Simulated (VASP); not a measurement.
Output of a VASP run:

OSZICAR:
```
       N       E                     dE             d eps       ncg     rms          rms(c)
DAV:   1     0.578664426857E+01    0.57866E+01   -0.43776E+03  6504   0.102E+03
DAV:   2    -0.237571635478E+02   -0.29544E+02   -0.28358E+02  8896   0.142E+02
DAV:   3    -0.241416615078E+02   -0.38450E+00   -0.37798E+00  8504   0.191E+01
DAV:   4    -0.241430375685E+02   -0.13761E-02   -0.13512E-02 10144   0.880E-01
DAV:   5    -0.241430386213E+02   -0.10529E-05   -0.10547E-05  8864   0.189E-02    0.620E+00
DAV:   6    -0.216650534216E+02    0.24780E+01   -0.33667E+00  7520   0.132E+01    0.319E+00
DAV:   7    -0.214999366697E+02    0.16512E+00   -0.62415E-01  8992   0.591E+00    0.101E+00
DAV:   8    -0.214909406524E+02    0.89960E-02   -0.21587E-01  7840   0.499E+00    0.561E-01
DAV:   9    -0.215724432516E+02   -0.81503E-01   -0.52075E-02  7024   0.234E+00    0.250E-01
DAV:  10    -0.215761738611E+02   -0.37306E-02   -0.14030E-02  7640   0.136E+00    0.144E-01
DAV:  11    -0.215738843242E+02    0.22895E-02   -0.21089E-03  7064   0.591E-01    0.437E-02
DAV:  12    -0.215737496496E+02    0.13467E-03   -0.48769E-04  7648   0.297E-01    0.982E-03
DAV:  13    -0.215736621307E+02    0.87519E-04   -0.70296E-05  8072   0.113E-01    0.260E-03
DAV:  14    -0.215736668989E+02   -0.47683E-05   -0.45242E-06  9008   0.297E-02    0.158E-03
DAV:  15    -0.215736665639E+02    0.33505E-06   -0.20013E-06  7232   0.199E-02    0.937E-04
DAV:  16    -0.215736670024E+02   -0.43852E-06   -0.67868E-07  6864   0.125E-02    0.652E-04
DAV:  17    -0.215736670115E+02   -0.90635E-08   -0.26542E-08  4240   0.219E-03
   1 F= -.21573667E+02 E0= -.21573624E+02  d E =-.215737E+02
```

### OUTCAR
```
------------------------ aborting loop because EDIFF is reached ----------------------------------------
  FORCE on cell =-STRESS in cart. coord.  units (eV):
  Direction    XX          YY          ZZ          XY          YZ          ZX
  --------------------------------------------------------------------------------------
  Total        0.2121473      0.2165555     -0.2697659      0.0000000      0.0000000      0.0299861
  in kB       13.4366077     13.7158038    -17.0859477      0.0000000      0.0000000      1.8992083
  external PRESSURE =       3.3554879 kB  Pullay stress =       0.0000000 kB
  volume of cell :       25.30
      direct lattice vectors                 reciprocal lattice vectors
     1.494234175 -2.588089054 -0.003735585     0.334621663 -0.193192734  0.000836554
     1.494234175  2.588089054 -0.003735585     0.334621663  0.193192734  0.000836554
    -0.008176611  0.000000000  3.270644388     0.000764380  0.000000000  0.305752057
 POSITION                                       TOTAL-FORCE (eV/Angst)
 -----------------------------------------------------------------------------------
      0.00000      0.00000      0.00000         0.000000      0.000000      0.000000
      1.49015      0.86270      1.63159        -0.000000      0.001665      0.000000
      1.49015     -0.86270      1.63159         0.000000     -0.001665     -0.000000
 -----------------------------------------------------------------------------------
    total drift:                                0.000000     -0.000000      0.000000
  FREE ENERGIE OF THE ION-ELECTRON SYSTEM (eV)
  ---------------------------------------------------
  free  energy   TOTEN  =       -21.5736670115 eV

  energy  without entropy=      -21.5735365832  energy(sigma->0) =      -21.57362354

 reached required accuracy - stopping structural energy minimisation
```
(Selected blocks of OUTCAR.)

POSCAR:
```
AlB2
1
    1.4942341747    -2.5880890536    -0.0037355854
    1.4942341747     2.5880890536    -0.0037355854
   -0.0081766110     0.0000000000     3.2706443878
Al B
1 2
Direct
  0.0000000000   0.0000000000   1.0000000000
  0.3333330000   0.6666670000   0.5000000000
  0.6666670000   0.3333330000   0.5000000000
```

Task: Write an INCAR and KPOINTS that could have produced this output.

Result: One answer among several that fit: the input of the run itself, r2SCAN meta-GGA, plane waves, VASP's PBE PAW potentials (set 64).

### INCAR
```
SYSTEM = AlB2
PREC = Accurate
ENCUT = 600
EDIFF = 1E-7
NELM = 100
ALGO = Normal
LREAL = .FALSE.
LASPH = .TRUE.
ISMEAR = 1
SIGMA = 0.1
METAGGA = R2SCAN
LMIXTAU = .TRUE.
LWAVE = .FALSE.
LCHARG = .FALSE.
ISIF = 2
IBRION = 2
NSW = 30
EDIFFG = -0.01
```

File KPOINTS:
```
Automatic mesh
0
Gamma
12 12 10
0 0 0
```

POTCAR, in this order: Al B (PBE.64 set). Program: vasp_std.

The compound is AlB2 in the AlB2 type structure. This cell was strained or had an atom moved on purpose. The electron count is odd and the run is not spin-polarised, which forces a metal.
